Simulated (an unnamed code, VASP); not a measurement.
**P: VASP beside the unnamed code**

Aim: how closely do two programs agree when they are given the same cell, functional and k mesh?

Calculated with the unnamed code; plane waves, with VASP 6.6.1 beside it; band structure at PBE and single point at PBE.

## 1. Set-up

The cell holds 2 atoms: 2 P. Its edges and angles: a = 3.100 Å, b = 3.100 Å, c = 9.000 Å, α = 90.0°, β = 90.0°, γ = 120.0°. Vacuum lies along c.

## 2. The unnamed code: band structure, PBE

The unnamed code runs on its default PAW (the set named soft_2) files.

The same path points are solved in both programs, so levels can be compared one by one.

Contents of input.yaml:

```yaml
crystal:
  lattice:
    - [3.1002073, 0.0, 0.0]
    - [-1.55010365, 2.6848582788, 0.0]
    - [0.0, 0.0, 9.0]
  atoms:
    - { symbol: P, position: [0.3333333333, 0.6666666667, 0.4290453371] }
    - { symbol: P, position: [0.6666666667, 0.3333333333, 0.5709546629] }
hamiltonian:
  xc: pbe
  pseudopotentials: { kind: paw }
kpoints:
  mp_grid: { grid: [9, 9, 1] }
  band_path:
    path:
      - [0.0, 0.0, 0.0]
      - [0.13636, 0.0, 0.0]
      - [0.31818, 0.0, 0.0]
      - [0.5, 0.0, 0.0]
      - [0.4697, 0.06061, 0.0]
      - [0.40909, 0.18182, 0.0]
      - [0.34848, 0.30303, 0.0]
      - [0.30303, 0.30303, 0.0]
      - [0.18182, 0.18182, 0.0]
      - [0.06061, 0.06061, 0.0]
      - [0.0, 0.0, 0.0]
      - [0.0, 0.0, 0.18182]
      - [0.0, 0.0, 0.36364]
      - [0.0, 0.0, 0.5]
      - [0.13636, 0.0, 0.5]
      - [0.31818, 0.0, 0.5]
      - [0.5, 0.0, 0.5]
      - [0.4697, 0.06061, 0.5]
      - [0.40909, 0.18182, 0.5]
      - [0.34848, 0.30303, 0.5]
      - [0.33333, 0.33333, 0.5]
      - [0.30303, 0.30303, 0.5]
      - [0.18182, 0.18182, 0.5]
      - [0.06061, 0.06061, 0.5]
      - [0.5, 0.0, 0.5]
      - [0.5, 0.0, 0.31818]
      - [0.5, 0.0, 0.13636]
      - [0.5, 0.0, 0.0]
      - [0.33333, 0.33333, 0.13636]
      - [0.33333, 0.33333, 0.31818]
      - [0.33333, 0.33333, 0.5]
    npoints: 1
scf:
  occupations: { method: gaussian, width: 0.01 }
  n_extra_bands: 7
output:
  forces: true
  eigenvalues: true
```

Command:

```sh
dft run input.yaml --threads 2 --pin off --max-ram 4608MiB --backend cpu --events-out ev --progress --plain --runs-dir out
```

Numbers of over 12 decimals in the logs are rounded to 6 here.

What it wrote:

```text
scf.n_extra_bands = 7 over 5 filled bands (N_el = 10.0): the run solves 12 bands
Engine: dft, aarch64-unknown-linux-gnu
Pseudopotentials: kind: paw
Pseudopotential: P, paw, valence charge 5, recommended cutoff 420 eV (normal), P.paw
Functional definition: PBE
  parameter kappa = 0.804
  parameter beta = 0.066725
  exchange = pbe_x(kappa = kappa, mu = beta*pi^2/3)
  correlation = pbe_c(beta = beta)
Crystal: 2 atoms, lattice volume = 74.913 Å³
Basis set: ecut = 420 eV, 1447 PW (Γ), exchange–correlation on 48×48×128 points (8 copies of the dense FFT grid, shifted against one another)
Bands: 12, of which v1, the nominal top of the filled ones, is band 5 counted from 1 (4 counted from 0)
Symmetry: 12 space group operations
Space group: P-3m1 (ITA 164), of the structure as read, at distance tolerance 4.2e-5 Å
k-points: 12 of 81
Non-local potential: P, projectors of the file, l = 0: 2, l = 1: 2, l = 2: 2
PAW form: soft (Blöchl's): semilocal exchange-correlation on the pseudo side does not see the compensation charge
PAW one-centre angular grid: P, 110 points (default); XC on 64 Gauss nodes
Initial density: superposition of atomic densities (neutral atoms: chi_scale 0, normalization atom), corrected by the library's trained network
Initial wavefunctions: pseudopotential atomic-orbital guess
Functional: x = pbe(κ = 0.804, μ = 0.219515), c = pbe(β = 0.066725)
SCF iter   1: F=—  HF=-1511.155141 eV  |F-HF|=—  |Δ(HF+E_count)|=         —  Δρ=2.86e-3  dr2=6.96e-3  ethr=1.77e-3  ⟨swp⟩=8.3  Hψ=1301  notcnv=0
preconditioner: auto → none  [insulator: Δε(μ)=1.137 eV  Ē_g=12.363 eV  σ=0.010 eV  W_gap=1.00  n_scr=4 (ndim 8)  ℏωp=13.6 eV  f_vac=0.420  D(μ)=0.00/eV (n_scr^D=0)  ε∞_Penn≈2.2]
SCF iter   2: F=—  HF=-1511.153396 eV  |F-HF|=—  |Δ(HF+E_count)|=   1.74e-3  Δρ=1.17e-3  dr2=1.03e-3  ethr=6.96e-5  ⟨swp⟩=3.3  Hψ=351  notcnv=0  defer=27
SCF iter   3: F=—  HF=-1511.153312 eV  |F-HF|=—  |Δ(HF+E_count)|=   8.47e-5  Δρ=2.04e-4  dr2=2.63e-5  ethr=1.03e-5  ⟨swp⟩=3.5  Hψ=277  notcnv=0  defer=27
SCF iter   4: F=—  HF=-1511.153324 eV  |F-HF|=—  |Δ(HF+E_count)|=   1.21e-5  Δρ=7.22e-5  dr2=7.24e-6  ethr=2.63e-7  ⟨swp⟩=2.8  Hψ=222  notcnv=0  defer=27
SCF iter   5: F=—  HF=-1511.153322 eV  |F-HF|=—  |Δ(HF+E_count)|=   1.51e-6  Δρ=1.27e-5  dr2=1.84e-7  ethr=7.24e-8  ⟨swp⟩=2.1  Hψ=180  notcnv=0  defer=27
SCF iter   6: F=-1511.153322 eV  HF=-1511.153322 eV  |F-HF|=6.09e-9  |Δ(HF+E_count)|=   1.64e-8  Δρ=3.84e-6  dr2=9.95e-9  ethr=1.00e-9  ⟨swp⟩=12.2  Hψ=871  notcnv=0
SCF 1 converged in 6 iterations: F = -1511.153322 eV  dr2 = 9.95e-9
  greatest PAW one-centre occupation: 0.819 electrons in one spin orbital (limit 2), on the P atom at site 1 (counted from 0), in its partial waves of l = 0
NSCF: frozen V_eff on 31 k-points
SCF converged after 6 iterations
Free energy (F): -1511.153322 eV
Harris-Foulkes:  -1511.153322 eV  (|F-HF|=6.09e-9)
Internal energy: -1511.153322 eV  (E = F + TS)
E sigma→0 (E₀):  -1511.153322 eV
Fermi energy:    1.310354 eV
--- Per-component energies (eV) ---
  E_band       = -52.578817
  E_kinetic    = 142.716811
  E_local      = -818.469811  (includes V_loc(G=0)·N_el)
  E_nonlocal   = 68.509451
  E_hartree    = 345.952236
  E_xc         = -123.420137
  E_vxc        = -122.051379  (∫ρ·V_xc dr)
  E_paw        = -1138.829281  (= ΣΔE_a)
  E_vpaw       = -15.189049  (= ΣTr[D̂ρ^β])
  E_aug_tail   = 0.000006  (compensation charges beyond the density's cutoff)
  E_ewald      = 12.387403
  E_smearing   = -0.000000  (= −TS)
  E_closure    = 0.000000  (closes the sum)
  Σ components = -1511.153322   (vs F -1511.153322, Δ=0.00e0)
--- Forces (eV/Å), atoms counted from 1 ---
  atom   1  P      0.00000000    -0.00000000    -0.11264620
  atom   2  P      0.00000000     0.00000000     0.11264620
  max |Σ_I F_I| component: 7.40e-17 eV/Å
--- Band table (eV; the first three rows and the last of 12) ---
  k-point 0: bands = [... 1 lower, -6.9322, -0.9090, 0.7661, 0.7661, 4.7619, 4.7619, 5.6393, 5.7377, ... 3 higher]
  k-point 1: bands = [... 1 lower, -6.7384, -0.8492, -0.7441, 0.2389, 4.2420, 5.3947, 5.9361, 6.2768, ... 3 higher]
  k-point 2: bands = [... 1 lower, -6.2517, -3.4209, -0.6716, -0.3479, 3.0860, 5.6874, 6.1477, 6.9191, ... 3 higher]
  k-point 11: bands = [... 1 lower, -9.6021, -5.7161, -1.7356, -1.7356, 1.8546, 5.6404, 5.6404, 8.5553, ... 3 higher]
```

Run time: 0.89 s. Hardware: 2 threads of Arm Neoverse V1, shared host; peak memory 0.27 GiB.

In the SCF lines HF is the Harris–Foulkes energy and dr2 the Hartree energy of the density residual, in eV; the loop may stop once dr2 is under the threshold and the program's other checks hold. Hψ counts applications of the Hamiltonian.

## 3. VASP: band structure, PBE

The same cell, functional, mesh and smearing now go to VASP, with its own data sets and cutoff.

Lines of VASP's logs that name or quote its potential files are left out.

Contents of INCAR:

```
SYSTEM = P
PREC = Accurate
ENCUT = 300
EDIFF = 1E-08
NELM = 100
ISMEAR = 0
SIGMA = 0.01
LREAL = .FALSE.
ALGO = Normal
GGA = PE
NBANDS = 11
LORBIT = 11
LWAVE = .TRUE.
LCHARG = .FALSE.
KPAR = 8
```

Contents of POSCAR:

```
P
1.0
    3.1002073000      0.0000000000      0.0000000000
   -1.5501036500      2.6848582788      0.0000000000
    0.0000000000      0.0000000000      9.0000000000
P
2
Direct
    0.3333333333      0.6666666667      0.4290453371
    0.6666666667      0.3333333333      0.5709546629
```

Contents of KPOINTS:

```
Automatic mesh
0
Gamma
9 9 1
0 0 0
```

Contents of KPOINTS_OPT:

```
Line mode
12
Line-mode
Reciprocal
  0.00000000   0.00000000   0.00000000 GAMMA
  0.50000000   0.00000000   0.00000000 M

  0.50000000   0.00000000   0.00000000 M
  0.33333333   0.33333333   0.00000000 K

  0.33333333   0.33333333   0.00000000 K
  0.00000000   0.00000000   0.00000000 GAMMA

  0.00000000   0.00000000   0.00000000 GAMMA
  0.00000000   0.00000000   0.50000000 A

  0.00000000   0.00000000   0.50000000 A
  0.50000000   0.00000000   0.50000000 L

  0.50000000   0.00000000   0.50000000 L
  0.33333333   0.33333333   0.50000000 H

  0.33333333   0.33333333   0.50000000 H
  0.00000000   0.00000000   0.50000000 A

  0.50000000   0.00000000   0.50000000 L
  0.50000000   0.00000000   0.00000000 M

  0.33333333   0.33333333   0.00000000 K
  0.33333333   0.33333333   0.50000000 H
```

The projector-augmented-wave data sets are P_GW (PBE family, release 64).

Command:

```sh
mpirun -np 8 vasp_std
```

What it wrote:

```text
[banner, memory and clock lines left out]
running    8 mpi-ranks, on    1 nodes
 distrk:  each k-point on    1 cores,    8 groups
 distr:  one band on    1 cores,    1 groups

 POSCAR found type information on POSCAR P
 POSCAR found :  1 types and       2 ions
|                                                                             |
|           W    W    AA    RRRRR   N    N  II  N    N   GGGG   !!!           |
|           W    W   A  A   R    R  NN   N  II  NN   N  G    G  !!!           |
|           W    W  A    A  R    R  N N  N  II  N N  N  G       !!!           |
|           W WW W  AAAAAA  RRRRR   N  N N  II  N  N N  G  GGG   !            |
|           WW  WW  A    A  R   R   N   NN  II  N   NN  G    G                |
|           W    W  A    A  R    R  N    N  II  N    N   GGGG   !!!           |
|                                                                             |
|     For optimal performance we recommend to set                             |
|       NCORE = 2 up to number-of-cores-per-socket                            |
|     NCORE specifies how many cores store one orbital (NPAR=cpu/NCORE).      |
|     This setting can greatly improve the performance of VASP for DFT.       |
|     The default, NCORE=1 might be grossly inefficient on modern             |
|     multi-core architectures or massively parallel machines. Do your        |
|     Unfortunately you need to use the default for GW and RPA                |
|     calculations (for HF NCORE is supported but not extensively tested      |
|     yet).                                                                   |
|                                                                             |

 LDA part: xc-table for (Slater+PW92), standard interpolation
 POSCAR, INCAR and KPOINTS ok, starting setup
 FFT: planning ... GRIDC
 FFT: planning ... GRID_SOFT
 FFT: planning ... GRID
 WAVECAR not read
 entering main loop
       N       E                     dE             d eps       ncg     rms          rms(c)
DAV:   1     0.319797438693E+02    0.31980E+02   -0.28587E+03   264   0.453E+02
DAV:   2    -0.837995336626E+01   -0.40360E+02   -0.39538E+02   412   0.129E+02
DAV:   3    -0.106007822326E+02   -0.22208E+01   -0.22120E+01   343   0.308E+01
DAV:   4    -0.106775399806E+02   -0.76758E-01   -0.76635E-01   428   0.606E+00
DAV:   5    -0.106784416773E+02   -0.90170E-03   -0.90164E-03   366   0.622E-01    0.262E+00
DAV:   6    -0.105542007285E+02    0.12424E+00   -0.95444E-02   315   0.165E+00    0.151E+00
DAV:   7    -0.105053237459E+02    0.48877E-01   -0.14492E-01   342   0.205E+00    0.203E-01
DAV:   8    -0.105052829853E+02    0.40761E-04   -0.10985E-02   294   0.818E-01    0.388E-02
DAV:   9    -0.105052400575E+02    0.42928E-04   -0.10297E-03   367   0.224E-01    0.269E-02
DAV:  10    -0.105053435674E+02   -0.10351E-03   -0.43161E-04   272   0.112E-01    0.153E-02
DAV:  11    -0.105053488035E+02   -0.52361E-05   -0.69136E-05   294   0.611E-02    0.104E-02
DAV:  12    -0.105053657241E+02   -0.16921E-04   -0.24129E-05   270   0.330E-02    0.238E-03
DAV:  13    -0.105053664849E+02   -0.76082E-06   -0.21655E-06   360   0.910E-03    0.111E-03
DAV:  14    -0.105053665940E+02   -0.10915E-06   -0.45443E-07   297   0.454E-03    0.218E-04
DAV:  15    -0.105053666231E+02   -0.29027E-07   -0.33594E-08   393   0.961E-04    0.140E-04
DAV:  16    -0.105053666339E+02   -0.10886E-07   -0.45367E-09   237   0.424E-04    0.472E-05
DAV:  17    -0.105053666298E+02    0.41546E-08   -0.59606E-10   186   0.169E-04
   1 F= -.10505367E+02 E0= -.10505367E+02  d E =-.201319E-13
 Start KPOINTS_OPT (optional k-point list driver)
k-point batch [1-12\108]
       N       E                     dE             ncg
DAV:   1    -0.184193565138E+03   -0.18375E+04      264
DAV:   2    -0.641941060226E+03   -0.45775E+03      388
DAV:   3    -0.676449306565E+03   -0.34508E+02      326
DAV:   4    -0.677839289992E+03   -0.13900E+01      419
DAV:   5    -0.677878237585E+03   -0.38948E-01      369
DAV:   6    -0.677879010373E+03   -0.77279E-03      422
DAV:   7    -0.677879046575E+03   -0.36202E-04      417
DAV:   8    -0.677879047010E+03   -0.43483E-06      414
DAV:   9    -0.677879047026E+03   -0.16300E-07      334
DAV:  10    -0.677879047026E+03   -0.23101E-09      238
[...]
k-point batch [97-108\108]
       N       E                     dE             ncg
DAV:   1    -0.268416379316E+03   -0.41325E+04      264
DAV:   2    -0.752690606673E+03   -0.48427E+03      433
DAV:   3    -0.771152348527E+03   -0.18462E+02      344
DAV:   4    -0.771477697155E+03   -0.32535E+00      432
DAV:   5    -0.771481027303E+03   -0.33301E-02      350
DAV:   6    -0.771481094310E+03   -0.67006E-04      448
DAV:   7    -0.771481095012E+03   -0.70216E-06      364
DAV:   8    -0.771481095030E+03   -0.17854E-07      432
DAV:   9    -0.771481095031E+03   -0.78694E-09      321
 writing wavefunctions
```

OUTCAR, selected parts (step 3):

```text
ion  position               nearest neighbor table
   1  0.333  0.667  0.429-   2 2.20   2 2.20   2 2.20
   2  0.667  0.333  0.571-   1 2.20   1 2.20   1 2.20

  LATTYP: Found a hexagonal cell.
 ALAT       =     3.1002073000
 C/A-ratio  =     2.9030316779

 Subroutine GETGRP returns: Found 12 space group operations
 (whereof 12 operations were pure point group operations)

The static configuration has the point symmetry D_3d.

 Found     12 irreducible k-points:

   k-points           NKPTS =     12   k-points in BZ     NKDIM =     12   number of bands    NBANDS=     11

   dimension x,y,z NGX =    18 NGY =   18 NGZ =   54
   dimension x,y,z NGXF=    36 NGYF=   36 NGZF=  108

   ENCUT  =  300.0 eV  22.05 Ry    4.70 a.u.   4.38  4.38 12.71*2*pi/ulx,y,z

   NELECT =      10.0000    total number of electrons

 k-points in reciprocal lattice and weights: Automatic mesh
   0.00000000  0.00000000  0.00000000       0.012
   0.11111111  0.00000000  0.00000000       0.074
   0.22222222 -0.00000000  0.00000000       0.074
   0.33333333  0.00000000  0.00000000       0.074
   0.44444444 -0.00000000  0.00000000       0.074
   0.11111111  0.11111111  0.00000000       0.074
   0.22222222  0.11111111  0.00000000       0.148
   0.33333333  0.11111111  0.00000000       0.148
   0.44444444  0.11111111  0.00000000       0.074
   0.22222222  0.22222222  0.00000000       0.074
   0.33333333  0.22222222  0.00000000       0.148
   0.33333333  0.33333333  0.00000000       0.025

 average (electrostatic) potential at core
       1 -79.7347       2 -79.7347

 E-fermi :   0.0669

 k-point     1 :       0.0000    0.0000    0.0000
  band No.  band energies     occupation
      1     -15.6010      2.00000
      2      -7.6817      2.00000
      3      -1.6570      2.00000
      4       0.0193      2.00000
      5       0.0193      2.00000
      6       4.0164      0.00000
      7       4.0164      0.00000
      8       4.8922      0.00000
      9       4.9866      0.00000
     10       5.2836      0.00000
    ...

 k-point     2 :       0.1111    0.0000    0.0000
  band No.  band energies     occupation
      1     -15.3728      2.00000
      2      -7.4878      2.00000
      3      -1.5976      2.00000
      4      -1.4922      2.00000
      5      -0.5087      2.00000
      6       3.4955      0.00000
      7       4.6487      0.00000
      8       5.1853      0.00000
      9       5.5282      0.00000
     10       6.1857      0.00000
    ...

 k-point     3 :       0.2222   -0.0000    0.0000
  band No.  band energies     occupation
      1     -14.6951      2.00000
      2      -7.0013      2.00000
      3      -4.1712      2.00000
      4      -1.4195      2.00000
      5      -1.0957      2.00000
      6       2.3381      0.00000
      7       4.9419      0.00000
      8       5.4004      0.00000
      9       6.1694      0.00000
     10       6.2784      0.00000
    ...

  Total        3.1759074      3.1759074      0.0368542      0.0000000      0.0000000      0.0000000
  in kB       67.9240857     67.9240857      0.7882116      0.0000000      0.0000000      0.0000000
  external PRESSURE =      45.5454610 kB  Pullay stress =       0.0000000 kB

  energy-cutoff  :      300.00
  volume of cell :       74.91
      direct lattice vectors                 reciprocal lattice vectors
     3.100207300  0.000000000  0.000000000     0.322559075  0.186229569  0.000000000
    -1.550103650  2.684858279  0.000000000     0.000000000  0.372459138  0.000000000
     0.000000000  0.000000000  9.000000000     0.000000000  0.000000000  0.111111111

 POSITION                                       TOTAL-FORCE (eV/Angst)
 -----------------------------------------------------------------------------------
     -0.00000      1.78991      3.86141         0.000000     -0.000000     -0.134778
      1.55010      0.89495      5.13859        -0.000000      0.000000      0.134778
 -----------------------------------------------------------------------------------
    total drift:                                0.000000     -0.000000     -0.000000

  FREE ENERGIE OF THE ION-ELECTRON SYSTEM (eV)
  ---------------------------------------------------
  free  energy   TOTEN  =       -10.5053666298 eV

  energy  without entropy=      -10.5053666298  energy(sigma->0) =      -10.50536663

 total charge
# of ion       s       p       d       tot
------------------------------------------
    1        1.212   1.583   0.126   2.920
    2        1.212   1.583   0.126   2.920
--------------------------------------------------
tot          2.423   3.165   0.251   5.840

[... 3 further parts left out ...]
```

## 4. Comparison

Known differences besides the potentials themselves: the cutoff is 420 eV in the unnamed code and 300 eV in VASP; VASP leaves aspherical gradient terms in its spheres out (LASPH is not set), the unnamed code keeps them. Total energies have different zeros and are not compared.

Both answers:

| quantity | unnamed code | VASP | difference |
| --- | --- | --- | --- |
| gap over the path points (eV) | 1.087 | 1.086 | +0.002 |

Forces (eV/Å; atoms numbered as in POSCAR):

| atom | unnamed code x, y, z | VASP x, y, z |
| --- | --- | --- |
| P1 | 0.000, 0.000, -0.113 | 0.000, 0.000, -0.135 |
| P2 | 0.000, 0.000, 0.113 | 0.000, 0.000, 0.135 |

Levels at points of the path, from each program's valence-band top (eV; 4 filled, then empty):

| k (reciprocal lattice) | unnamed code | VASP |
| --- | --- | --- |
| 0.000 0.000 0.000 | -7.70 -1.68 0.00 0.00 4.00 4.00 4.87 | -7.70 -1.68 0.00 0.00 4.00 4.00 4.87 |
| 0.136 0.000 0.000 | -7.41 -2.20 -1.44 -0.73 3.23 4.85 5.25 | -7.41 -2.20 -1.44 -0.73 3.23 4.85 5.25 |
| 0.318 0.000 0.000 | -7.31 -5.32 -2.08 -0.97 1.52 3.54 5.40 | -7.32 -5.32 -2.08 -0.97 1.52 3.55 5.40 |
| 0.500 0.000 0.000 | -9.90 -3.99 -2.60 -2.31 1.67 2.57 5.17 | -9.90 -3.99 -2.60 -2.32 1.67 2.57 5.16 |
| 0.470 0.061 0.000 | -9.88 -4.01 -2.97 -2.29 2.20 2.54 4.94 | -9.88 -4.01 -2.97 -2.29 2.20 2.54 4.94 |
| 0.409 0.182 0.000 | -9.79 -5.23 -3.33 -2.15 1.98 4.30 4.47 | -9.79 -5.24 -3.34 -2.15 1.98 4.30 4.47 |
| 0.348 0.303 0.000 | -10.12 -6.43 -2.71 -2.32 1.13 4.68 5.04 | -10.13 -6.43 -2.71 -2.32 1.13 4.68 5.04 |
| 0.303 0.303 0.000 | -9.77 -6.31 -3.03 -2.06 1.25 4.34 5.33 | -9.78 -6.31 -3.03 -2.06 1.25 4.34 5.33 |
| 0.182 0.182 0.000 | -6.98 -5.00 -3.71 -0.85 3.08 3.68 6.25 | -6.98 -5.01 -3.71 -0.85 3.08 3.68 6.26 |
| 0.061 0.061 0.000 | -7.53 -1.53 -1.43 -0.56 3.81 4.29 5.16 | -7.53 -1.53 -1.43 -0.56 3.81 4.29 5.16 |

The forces differ by 13 meV/Å r.m.s., which is 16.4 % of the r.m.s. force of 0.08 eV/Å (both taken over all components). Among the levels compared at these points, filled levels agree within 6 meV and empty ones within 5 meV.

## 5. Other set-ups

Further runs change the set-up of one program: the unnamed code's method, potentials or start, or VASP's data sets, cutoff or form of LDA. The table gives the unnamed code less VASP for each quantity, since a change that brings one quantity closer may part another.

| run | r.m.s. force difference (meV/Å) | gap over the path points (eV) |
| --- | --- | --- |
| as above | 13 | 0.0016 |
| unnamed code's larger PAW set (cutoff 510 eV) | 23 | -0.0059 |
| norm-conserving potentials (cutoff 599 eV) | 13 | -0.0012 |

Wall times of the further runs, in the table's order: the unnamed code 1.2 s and the unnamed code 1.2 s, on 2 threads of Arm Neoverse V1, shared host.

(Continued in part 2 of 2.)

[Lines on the potential files, build, host, timing and source positions are cut from VASP's logs without a mark.]

[Logs are printed without paths, hosts, clocks, repeated set-up lines and the standing remarks that a program may print on its own settings, such as how far it seeks lower states.]

[Hosts, paths, dates, database ids (printed as entryN), source tags and the programs' standing remarks are cut or masked in the printed files.]
